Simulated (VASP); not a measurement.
# Ta3Si3N (P6/mmm) in VASP: a series of runs

The runs below take Ta3Si3N through relaxation of cell and atoms, with PBE.

Everything below comes from runs of VASP 6.6.1. Logs are shortened: lines on timing, memory, paths and dates and some standing lists are left out, and cuts for length are marked.

## 1. The structure

The structure is hexagonal, space group P6/mmm (No. 191). The conventional cell has a = 5.126 Å, b = 5.126 Å, c = 5.444 Å, α = 90.00°, β = 90.00°, γ = 120.00°. Around Ta (site symmetry mmm) lie 4 Ta at 2.56 Å and 2 N at 2.56 Å and 2 Si at 2.72 Å. Si (site symmetry mmm) has 4 Si at 2.56 Å and 2 Ta at 2.72 Å as nearest neighbours. N (site symmetry 6/mmm) is surrounded by 6 Ta at 2.56 Å.

The cell was built by a generator and needn't be a form met in nature.

## 2. Relaxation of cell and atoms, PBE

Contents of INCAR:

```
SYSTEM = Ta3Si3N
ALGO = Fast
EDIFF = 1E-4
EDIFFG = -0.08
ENCUT = 520
GGA = PE
IBRION = 2
ISIF = 3
ISMEAR = 0
KPAR = 2
LASPH = .True.
LCHARG = .False.
LREAL = .False.
LWAVE = .False.
NELM = 60
NSW = 24
PREC = Normal
SIGMA = 0.15
```

Contents of KPOINTS:

```
k-points
0
Gamma
  3 3 3
  0 0 0
```

Contents of POSCAR:

```
Ta3Si3N
1.0
    5.1259323600      0.0000000000      0.0000000000
   -2.5629661800      4.4391876400      0.0000000000
    0.0000000000      0.0000000000      5.4439270600
Ta Si N
3 3 1
Direct
    0.5000000000      0.0000000000      0.0000000000
    0.0000000000      0.5000000000      0.0000000000
    0.5000000000      0.5000000000      0.0000000000
    0.5000000000      0.0000000000      0.5000000000
    0.0000000000      0.5000000000      0.5000000000
    0.5000000000      0.5000000000      0.5000000000
    0.0000000000      0.0000000000      0.0000000000
```

Potentials or basis: VASP PAW PBE potentials, release 64 (Ta_pv, Si, N).

Started as:

```
> cat potpaw_PBE.64/Ta_pv/POTCAR potpaw_PBE.64/Si/POTCAR potpaw_PBE.64/N/POTCAR > POTCAR
> mpirun -np 2 vasp_std > vasp.out
```

OUTCAR:

```text
SYSTEM = Ta3Si3N
   EDIFF = 1E-4
   EDIFFG = -0.08
   ENCUT = 520
   GGA = PE
   IBRION = 2
   ISIF = 3
   ISMEAR = 0
   LASPH = .True.
   LREAL = .False.
   NELM = 60
   NSW = 24
   PREC = Normal

 ion  position               nearest neighbor table
   1  0.500  0.000  0.000-   2 2.56   3 2.56   3 2.56   2 2.56   7 2.56   7 2.56   4 2.72   4 2.72

   2  0.000  0.500  0.000-   1 2.56   7 2.56   7 2.56   1 2.56   3 2.56   3 2.56   5 2.72   5 2.72

   3  0.500  0.500  0.000-   1 2.56   7 2.56   1 2.56   7 2.56   2 2.56   2 2.56   6 2.72   6 2.72

   4  0.500  0.000  0.500-   5 2.56   6 2.56   6 2.56   5 2.56   1 2.72   1 2.72
   5  0.000  0.500  0.500-   4 2.56   4 2.56   6 2.56   6 2.56   2 2.72   2 2.72
   6  0.500  0.500  0.500-   4 2.56   4 2.56   5 2.56   5 2.56   3 2.72   3 2.72
   7  0.000  0.000  0.000-   2 2.56   3 2.56   2 2.56   3 2.56   1 2.56   1 2.56

  LATTYP: Found a hexagonal cell.
 ALAT       =     5.1259323600
 C/A-ratio  =     1.0620364604

  Lattice vectors:

 A1 = (   5.1259323600,   0.0000000000,   0.0000000000)
 A2 = (  -2.5629661800,   4.4391876400,   0.0000000000)
 A3 = (   0.0000000000,   0.0000000000,   5.4439270600)

Analysis of symmetry for initial positions (statically):
=====================================================================
 Subroutine PRICEL returns:
 Original cell was already a primitive cell.

 Routine SETGRP: Setting up the symmetry group for a
 hexagonal supercell.

 Subroutine GETGRP returns: Found 24 space group operations
 (whereof 24 operations were pure point group operations)
 out of a pool of 24 trial point group operations.

The static configuration has the point symmetry D_6h.

Analysis of symmetry for dynamics (positions and initial velocities):
=====================================================================
 Subroutine PRICEL returns:
 Original cell was already a primitive cell.

 Routine SETGRP: Setting up the symmetry group for a
 hexagonal supercell.

 Subroutine GETGRP returns: Found 24 space group operations
 (whereof 24 operations were pure point group operations)
 out of a pool of 24 trial point group operations.

The dynamic configuration has the point symmetry D_6h.

 Subroutine INISYM returns: Found 24 space group operations
 (whereof 24 operations are pure point group operations),
 and found     1 'primitive' translations

----------------------------------------------------------------------------------------

                                     Primitive cell

  volume of cell :     123.8764

  direct lattice vectors                    reciprocal lattice vectors
     5.125932360  0.000000000  0.000000000     0.195086460  0.112633220  0.000000000
    -2.562966180  4.439187640  0.000000000     0.000000000  0.225266441  0.000000000
     0.000000000  0.000000000  5.443927060     0.000000000  0.000000000  0.183690925

  length of vectors
     5.125932360  5.125932358  5.443927060     0.225266441  0.225266441  0.183690925

  position of ions in fractional coordinates (direct lattice)
     0.500000000  0.000000000  0.000000000
     0.000000000  0.500000000  0.000000000
     0.500000000  0.500000000  0.000000000
     0.500000000  0.000000000  0.500000000
     0.000000000  0.500000000  0.500000000
     0.500000000  0.500000000  0.500000000
     0.000000000  0.000000000  0.000000000

  ion indices of the primitive-cell ions
   primitive index   ion index
                 1           1
                 2           2
                 3           3
                 4           4
                 5           5
                 6           6
                 7           7

----------------------------------------------------------------------------------------

 KPOINTS: k-points

Automatic generation of k-mesh.
 Grid dimensions read from file:
 generate k-points for:    3    3    3

 Generating k-lattice:

  Cartesian coordinates                     Fractional coordinates (reciprocal lattice)
     0.065028820  0.037544407  0.000000000     0.333333333  0.000000000  0.000000000
     0.000000000  0.075088814  0.000000000     0.000000000  0.333333333  0.000000000
     0.000000000  0.000000000  0.061230308     0.000000000  0.000000000  0.333333333

  Length of vectors
     0.075088814  0.075088814  0.061230308

  Shift w.r.t. Gamma in fractional coordinates (k-lattice)
     0.000000000  0.000000000  0.000000000

 Subroutine IBZKPT returns following result:
 ===========================================

 Found      6 irreducible k-points:

 Following reciprocal coordinates:
            Coordinates               Weight
  0.000000  0.000000  0.000000      1.000000
  0.333333  0.000000  0.000000      6.000000
  0.333333  0.333333  0.000000      2.000000
  0.000000  0.000000  0.333333      2.000000
  0.333333  0.000000  0.333333     12.000000
  0.333333  0.333333  0.333333      4.000000
   k-points           NKPTS =      6   k-points in BZ     NKDIM =      6   number of bands    NBANDS=     30
   number of dos      NEDOS =    301   number of ions     NIONS =      7
   total plane-waves  NPLWV =  27000
   dimension x,y,z NGX =    30 NGY =   30 NGZ =   30
   dimension x,y,z NGXF=    60 NGYF=   60 NGZF=   60
   ions per type =               3   3   1
   NGX,Y,Z   is equivalent  to a cutoff of   9.73,  9.73,  9.16 a.u.
   NGXF,Y,Z  is equivalent  to a cutoff of  19.46, 19.46, 18.32 a.u.
 SYSTEM =  Ta3Si3N
   PREC   = normal    normal or accurate (medium, high low for compatibility)
   ISTART =      0    job   : 0-new  1-cont  2-samecut
   ICHARG =      2    charge: 1-file 2-atom 10-const
   ISPIN  =      1    spin polarized calculation?
   LNONCOLLINEAR =      F non collinear calculations
   LSORBIT =      F    spin-orbit coupling
   LASPH  =      T    aspherical Exc in radial PAW
   ENCUT  =  520.0 eV  38.22 Ry    6.18 a.u.   9.53  9.53 10.12*2*pi/ulx,y,z
   NELM   =     60;   NELMIN=  2; NELMDL= -5     # of ELM steps
   EDIFF  = 0.1E-03   stopping-criterion for ELM
   LREAL  =      F    real-space projection
   EDIFFG = -.8E-01   stopping-criterion for IOM
   NSW    =     24    number of steps for IOM
   IBRION =      2    ionic relax: 0-MD 1-quasi-New 2-CG
   NFREE  =      1    steps in history (QN), initial steepest desc. (CG)
   ISIF   =      3    stress and relaxation
   ISYM   =      2    0-nonsym 1-usesym 2-fastsym
   POTIM  = 0.5000    time-step for ionic-motion
   TEBEG  =    0.0;   TEEND  =   0.0 temperature during run
   PSTRESS=    0.0 pullay stress
   NELECT =      50.0000    total number of electrons
   NUPDOWN=      -1.0000    fix difference up-down
   EMIN   =  10.00;   EMAX   =-10.00  energy-range for DOS
   EFERMI =   0.00;   METHOD = LEGACY
   ISMEAR =     0;   SIGMA  =   0.15  broadening in eV -4-tet -1-fermi 0-gaus
   EFERMI_NEDOS =   21; number of points for ismear=-14 and -15
   IALGO  =     68    algorithm
   IMIX   =      4    mixing-type and parameters
     AMIX     =   0.40;   BMIX     =  1.00
     AMIX_MAG =   1.60;   BMIX_MAG =  1.00
  volume/ion in A,a.u.               =      17.70       119.42
  Fermi-wavevector in a.u.,A,eV,Ry     =   1.209860  2.286305 19.915695  1.463762
  Thomas-Fermi vector in A             =   2.345425
   LORBIT       =      0    0 simple, 1 ext, 2 COOP (PROOUT), +10 PAW based schemes
   GGA     = PE    functional components
   LHFCALC =     F    Hartree Fock is set to
   AEXX    =    0.0000 exact exchange contribution
   IVDW    =     0    specifies the selected vdW correction
   LEPSILON=     F    determine dielectric tensor
   LRPA    =     F    only Hartree local field effects (RPA)
 conjugate gradient relaxation of ions
 non-spin polarized calculation
 RMM-DIIS sequential band-by-band and
 Gauss-broadening in eV      SIGMA  =   0.15
  energy-cutoff  :      520.00
  volume of cell :      123.88
 maximum number of plane-waves:      3357
   NGX = 19   NGY = 19   NGZ = 21

--------------------------------------- Ionic step        1  -------------------------------------------

 number of electron      49.9999974 magnetization

 Free energy of the ion-electron system (eV)
  ---------------------------------------------------
  ext. energy  EPLUGINS =         0.00000000
  ---------------------------------------------------
  free energy    TOTEN  =       -53.82629210 eV

  energy without entropy =      -53.77348408  energy(sigma->0) =      -53.79988809

------------------------ aborting loop because EDIFF is reached ----------------------------------------

  FORCE on cell =-STRESS in cart. coord.  units (eV):
  Direction    XX          YY          ZZ          XY          YZ          ZX
  --------------------------------------------------------------------------------------
  -------------------------------------------------------------------------------------
  Total        6.1454457      6.1454457    -10.6774149      0.0000000      0.0000000      0.0000000
  in kB       79.4831919     79.4831918   -138.0982039      0.0000000      0.0000000      0.0000000
  external PRESSURE =       6.9560599 kB  Pullay stress =       0.0000000 kB
[... 190 lines left out ...]
  energy  without entropy=      -54.1878045441  energy(sigma->0) =      -54.20981393

--------------------------------------- Ionic step        6  -------------------------------------------

 number of electron      49.9999981 magnetization

 Free energy of the ion-electron system (eV)
  ---------------------------------------------------
  ext. energy  EPLUGINS =         0.00000000
  ---------------------------------------------------
  free energy    TOTEN  =       -54.23410717 eV

  energy without entropy =      -54.19069360  energy(sigma->0) =      -54.21240039

 E-fermi :   5.4113     XC(G=0): -10.9395

 val. band max:        5.3593503726   @ k =   0.3333   0.0000   0.3333
 cond. band min:       5.5012627785   @ k =   0.3333   0.3333   0.0000
 fundamental gap:      0.1419124060
 Fermi energy:         5.4112585226

 k-point     1 :       0.0000    0.0000    0.0000
  band No.  band energies     occupation
      1     -29.8110      2.00000
      2     -29.1814      2.00000
      3     -29.1814      2.00000
      4     -28.9008      2.00000
      5     -28.5991      2.00000
      6     -28.5991      2.00000
[... 221 lines left out ...]
  FREE ENERGIE OF THE ION-ELECTRON SYSTEM (eV)
  ---------------------------------------------------
  free  energy   TOTEN  =       -54.2341071685 eV

  energy  without entropy=      -54.1906936016  energy(sigma->0) =      -54.21240039

 reached required accuracy - stopping structural energy minimisation
```

Wall time 47 s (2 MPI ranks of Intel Xeon Platinum 8259CL at 2.50GHz (Skylake/Cascade Lake), shared host); peak memory 0.17 GiB.

Results:

```
Free energy                            : -54.2341 eV
Relaxed volume                         : 17.67 Å³/atom
Relaxed cell                           : a = 5.248 Å, b = 5.248 Å, c = 5.185 Å, α = 90.00°, β = 90.00°, γ = 120.00°
Space group after relaxing (to 0.05 Å) : P6/mmm (No. 191)
Energy gained by relaxing              : 58.3 meV/atom
Ionic steps                            : 6
Pressure after relaxing                : 0.0 GPa
Band gap on the k mesh                 : none (metal or under the smearing width)
```

Step by step:
| step | energy change (eV) | largest force (eV/Å) | pressure (GPa) | volume (Å³) |
| --- | --- | --- | --- | --- |
| 1 | 0.0000 | 0.0000 | 0.70 | 123.88 |
| 2 | -0.2058 | 0.0000 | -0.07 | 124.69 |
| 3 | -0.4057 | 0.0000 | -0.85 | 124.50 |
| 4 | -0.4055 | 0.0000 | -0.92 | 124.51 |
| 5 | -0.4055 | 0.0000 | 0.74 | 122.86 |
| 6 | -0.4078 | 0.0000 | -0.04 | 123.70 |

Final structure:
```
CELL_PARAMETERS angstrom
5.24845 0.00000 0.00000
-2.62422 4.54529 0.00000
0.00000 0.00000 5.18537
ATOMIC_POSITIONS crystal
Ta 0.50000 0.00000 0.00000
Ta 0.00000 0.50000 0.00000
Ta 0.50000 0.50000 0.00000
Si 0.50000 0.00000 0.50000
Si 0.00000 0.50000 0.50000
Si 0.50000 0.50000 0.50000
N 0.00000 0.00000 0.00000
```

Caveat: the k mesh is coarse (spacing up to 0.47 Å⁻¹), so the values aren't converged; the relaxation stopped at a loose force limit of 0.08 eV/Å, so its end isn't a converged minimum. Spin-orbit coupling is left out, which matters for the levels of Ta.

## 3. Relaxation of cell and atoms, PBE

This run uses another cell than the first one, of 15.91 Å³/atom, 0.899 times its volume.

INCAR is that of step 2.

KPOINTS is that of step 2.

Contents of POSCAR:

```
Ta3Si3N
1.0
    2.5524211200      1.4736410200      4.9354997300
   -2.5524211200      1.4736410200      4.9354997300
    0.0000000000     -2.9472820400      4.9354997300
Ta Si N
3 3 1
Direct
    0.5000000000      0.5000000000      0.0000000000
    0.0000000000      0.5000000000      0.5000000000
    0.5000000000      0.0000000000      0.5000000000
    0.0000000000      0.0000000000      0.5000000000
    0.5000000000      0.0000000000      0.0000000000
    0.0000000000      0.5000000000      0.0000000000
    0.5000000000      0.5000000000      0.5000000000
```

Potentials or basis: VASP PAW PBE potentials, release 64 (Ta_pv, Si, N).

Started as:

```
> cat potpaw_PBE.64/Ta_pv/POTCAR potpaw_PBE.64/Si/POTCAR potpaw_PBE.64/N/POTCAR > POTCAR
> mpirun -np 2 vasp_std > vasp.out
```

Wall time 3.8 min (2 MPI ranks of Intel Xeon Platinum 8259CL at 2.50GHz (Skylake/Cascade Lake), shared host); peak memory 0.19 GiB.

It converged, with:

```yaml
Free_energy: -57.7344 eV
Relaxed_volume: 16.68 Å³/atom
Relaxed_cell: a = 4.888 Å, b = 4.888 Å, c = 4.888 Å, α = 89.20°, β = 89.20°, γ = 89.20°
Space_group_after_relaxing_to_0.05_Å: R-3m (No. 166)
Energy_gained_by_relaxing: 709.6 meV/atom
Ionic_steps: 18
Pressure_after_relaxing: 0.4 GPa
Band_gap_on_the_k_mesh: none (metal or under the smearing width)
```

The path:
```tsv
step	energy change (eV)	largest force (eV/Å)	pressure (GPa)	volume (Å³)
1	0.0000	0.0000	6.19	111.38
2	-2.7614	0.0000	-9.09	119.80
3	-2.9658	0.0000	-10.17	121.42
4	-3.0457	0.0000	14.90	104.61
5	-3.3552	0.0000	0.80	112.55
6	-3.3680	0.0000	0.34	113.01
7	-3.4391	0.0000	-0.66	114.34
8	-3.7235	0.0000	-2.40	116.65
9	-4.1710	0.0000	-3.81	119.87
10	-4.1313	0.0000	-3.46	119.68
11	-4.3579	0.0000	-4.12	120.54
12	-4.8722	0.0000	-4.87	120.93
13	-4.8890	0.0000	-4.89	120.97
14	-4.8975	0.0000	-5.15	121.10
15	-4.9044	0.0000	-4.96	120.90
16	-4.9221	0.0000	-4.36	120.30
17	-4.9489	0.0000	-2.81	119.11
18	-4.9674	0.0000	0.42	116.75
```

Final structure:
```xyz
7
Lattice="3.4320 1.9814 2.8614 -3.4320 1.9814 2.8614 0.0000 -3.9629 2.8614" Properties=species:S:1:pos:R:3 pbc="T T T"
Ta    0.0000    1.9814    2.8614
Ta    1.7160    0.9907    5.7229
Ta   -1.7160    0.9907    5.7229
Si    0.0000   -1.9814    1.4307
Si    1.7160    0.9907    1.4307
Si   -1.7160    0.9907    1.4307
N     0.0000    0.0000    4.2922
```

Levels at points of the mesh, in eV from the Fermi level:
| k point | band 23 | band 24 | band 25 | band 26 | band 27 | band 28 |
| --- | --- | --- | --- | --- | --- | --- |
| (0.00, 0.00, 0.00) | -0.35 | -0.15 | -0.15 | 0.18 | 0.18 | 0.45 |

Caveat: the k mesh is coarse (spacing up to 0.49 Å⁻¹), so the values aren't converged; the relaxation stopped at a loose force limit of 0.08 eV/Å, so its end isn't a converged minimum.

## 4. Relaxation of cell and atoms, PBE

This run uses another cell than the first one, of 12.28 Å³/atom, 0.694 times its volume.

INCAR is that of step 3.

KPOINTS is that of step 3.

Contents of POSCAR:

```
Ta3Si3N
1.0
    4.4128019700      0.0000000000      0.0000000000
    0.0000000000      4.4128019700      0.0000000000
    0.0000000000      0.0000000000      4.4128019700
Ta Si N
3 3 1
Direct
    0.0000000000      0.5000000000      0.0000000000
    0.0000000000      0.0000000000      0.5000000000
    0.5000000000      0.0000000000      0.0000000000
    0.5000000000      0.0000000000      0.5000000000
    0.5000000000      0.5000000000      0.0000000000
    0.0000000000      0.5000000000      0.5000000000
    0.5000000000      0.5000000000      0.5000000000
```

Started as:

```
> cat potpaw_PBE.64/Ta_pv/POTCAR potpaw_PBE.64/Si/POTCAR potpaw_PBE.64/N/POTCAR > POTCAR
> mpirun -np 2 vasp_std > vasp.out
```

Run time: 42 s. Hardware: 2 MPI ranks of Intel Xeon Platinum 8259CL at 2.50GHz (Skylake/Cascade Lake), shared host; peak memory 0.16 GiB.

It converged, with:

```yaml
Free_energy: -52.9024 eV
Relaxed_volume: 17.44 Å³/atom
Relaxed_cell: a = 4.960 Å, b = 4.960 Å, c = 4.960 Å, α = 90.00°, β = 90.00°, γ = 90.00°
Space_group_after_relaxing_to_0.05_Å: Pm-3m (No. 221)
Energy_gained_by_relaxing: 1177.2 meV/atom
Ionic_steps: 5
Pressure_after_relaxing: -0.2 GPa
Band_gap_on_the_k_mesh: none (metal or under the smearing width)
```

Step by step:
| step | energy change (eV) | largest force (eV/Å) | pressure (GPa) | volume (Å³) |
| --- | --- | --- | --- | --- |
| 1 | 0.0000 | 0.0000 | 96.89 | 85.93 |
| 2 | 3.8747 | 0.0000 | -25.53 | 215.27 |
| 3 | -8.1231 | 0.0000 | -6.22 | 127.87 |
| 4 | -8.2294 | 0.0000 | -1.94 | 123.76 |
| 5 | -8.2406 | 0.0000 | -0.17 | 122.06 |

Final structure:
```
Ta Si N
1.0
     4.96049    0.00000    0.00000
     0.00000    4.96049    0.00000
     0.00000    0.00000    4.96049
Ta Si N
3 3 1
Cartesian
  0.0000 2.4802 0.0000
  0.0000 0.0000 2.4802
  2.4802 0.0000 0.0000
  2.4802 0.0000 2.4802
  2.4802 2.4802 0.0000
  0.0000 2.4802 2.4802
  2.4802 2.4802 2.4802
```

Levels at points of the mesh, in eV from the Fermi level:
```csv
k point,band 22,band 23,band 24,band 25,band 26,band 27,band 28,band 29
"(0.00, 0.00, 0.00)",-0.08,-0.08,0.16,0.16,0.16,0.64,0.64,0.67
```

Caveat: the k mesh is coarse (spacing up to 0.47 Å⁻¹), so the values aren't converged; the volume moved by over 15 % at a fixed basis, so the end points are rough; the relaxation stopped at a loose force limit of 0.08 eV/Å, so its end isn't a converged minimum. The run has no spin-orbit coupling, so splittings on Ta are missing.
